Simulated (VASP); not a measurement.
Input:

```yaml
crystal:
  lattice:
    - [0.00000, 3.06117, 3.06117]
    - [3.06117, 0.00000, 3.06117]
    - [3.06117, 3.06117, 0.00000]
  atoms:
    - { symbol: As, position: [0.00000, 0.00000, 0.00000] }
    - { symbol: La, position: [0.50000, 0.50000, 0.50000] }
```

Calculation: PBE GGA with D3 dispersion (Becke-Johnson damping), VASP's PBE PAW potentials (set 64) (plane waves; VASP 6.6.1). Run with 400 eV cut-off, Gaussian smearing of 0.050 eV, potentials As La.

Give the energies of bands 6 to 11 at the high-symmetry points, in eV from the Fermi level.

| band | Γ | X | U | L | W |
|---|---|---|---|---|---|
| 6 | 0.11 | -1.12 | -1.74 | -3.21 | -1.76 |
| 7 | 0.11 | -0.18 | -1.19 | -1.74 | -1.15 |
| 8 | 0.11 | -0.18 | -0.99 | -1.74 | -1.15 |
| 9 | 1.65 | -0.17 | 1.28 | 2.31 | 2.09 |
| 10 | 1.65 | 2.70 | 2.63 | 2.59 | 2.09 |
| 11 | 1.65 | 2.74 | 2.63 | 2.59 | 2.76 |

It has no gap at this level: it comes out as a metal or semimetal.

The structure comes from a measured LaAs entry (Fm-3m) of the Crystallography Open Database, whose conditions weren't checked. It was relaxed first.
